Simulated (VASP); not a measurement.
Output of a VASP run:

**OSZICAR**
```
       N       E                     dE             d eps       ncg     rms          rms(c)
DAV:   1     0.754509268612E+02    0.75451E+02   -0.83028E+03  1584   0.132E+03
DAV:   2    -0.222112137868E+02   -0.97662E+02   -0.94161E+02  1830   0.313E+02
DAV:   3    -0.256198470689E+02   -0.34086E+01   -0.33366E+01  2075   0.513E+01
DAV:   4    -0.256724992373E+02   -0.52652E-01   -0.52421E-01  1873   0.564E+00
DAV:   5    -0.256735591499E+02   -0.10599E-02   -0.10604E-02  2107   0.588E-01    0.224E+01
DAV:   6    -0.222507025556E+02    0.34229E+01   -0.17580E+01  1742   0.318E+01    0.833E+00
DAV:   7    -0.221784412330E+02    0.72261E-01   -0.39825E-01  1823   0.544E+00    0.522E+00
DAV:   8    -0.221528168055E+02    0.25624E-01   -0.90035E-02  1701   0.290E+00    0.433E-01
DAV:   9    -0.221513691749E+02    0.14476E-02   -0.14128E-02  1821   0.769E-01    0.229E-01
DAV:  10    -0.221510282111E+02    0.34096E-03   -0.24455E-03  1822   0.421E-01    0.358E-02
DAV:  11    -0.221510080216E+02    0.20189E-04   -0.93604E-05  1896   0.101E-01    0.201E-02
DAV:  12    -0.221510053893E+02    0.26323E-05   -0.11395E-05  1881   0.332E-02    0.911E-03
DAV:  13    -0.221510050461E+02    0.34320E-06   -0.46622E-07   884   0.859E-03
   1 F= -.22151005E+02 E0= -.22150684E+02  d E =-.963761E-03
```

OUTCAR:
```
------------------------ aborting loop because EDIFF is reached ----------------------------------------
  FORCE on cell =-STRESS in cart. coord.  units (eV):
  Direction    XX          YY          ZZ          XY          YZ          ZX
  --------------------------------------------------------------------------------------
  Total       -2.0184623     -2.0184623     -2.0184623     -0.0000000      0.0000000      0.0000000
  in kB     -137.3998080   -137.3998080   -137.3998080     -0.0000000      0.0000000      0.0000000
  external PRESSURE =    -137.3998080 kB  Pullay stress =       0.0000000 kB
  volume of cell :       23.54
      direct lattice vectors                 reciprocal lattice vectors
     0.000000000  2.274600000  2.274600000    -0.219818869  0.219818869  0.219818869
     2.274600000  0.000000000  2.274600000     0.219818869 -0.219818869  0.219818869
     2.274600000  2.274600000  0.000000000     0.219818869  0.219818869 -0.219818869
  FREE ENERGIE OF THE ION-ELECTRON SYSTEM (eV)
  ---------------------------------------------------
  free  energy   TOTEN  =       -22.1510050461 eV

  energy  without entropy=      -22.1500412852  energy(sigma->0) =      -22.15068379
```
(Selected blocks of OUTCAR.)

**POSCAR**
```
TaC
1
    0.0000000000     2.2746000000     2.2746000000
    2.2746000000     0.0000000000     2.2746000000
    2.2746000000     2.2746000000     0.0000000000
Ta C
1 1
Direct
  0.0000000000   0.0000000000   0.0000000000
  0.5000000000   0.5000000000   0.5000000000
```

Write an INCAR and KPOINTS that could have produced this output.

This is not unique; one that fits is the input of the run itself, PBE GGA, plane waves, VASP's PBE PAW potentials (set 64).

File KPOINTS:
```
kpoints
0
Gamma
12 12 12
```

### INCAR
```
! general
SYSTEM  = TaC
PREC    = Accurate
ENCUT   = 520
LREAL   = .False.
LASPH   = .True.

! electronic loop
EDIFF   = 1E-6
NELM    = 100
ALGO    = Normal
LMAXMIX = 6

! smearing
ISMEAR  = 1
SIGMA   = 0.1

! functional
GGA     = PE

! ions
ISIF    = 2

! output
LWAVE   = .False.
LCHARG  = .False.
```

POTCAR, in this order: Ta_pv C (PBE.64 set). Program: vasp_std.

The compound is TaC in the rock salt structure. The cell was not relaxed at this level. The electron count is odd and the run is not spin-polarised, which forces a metal.
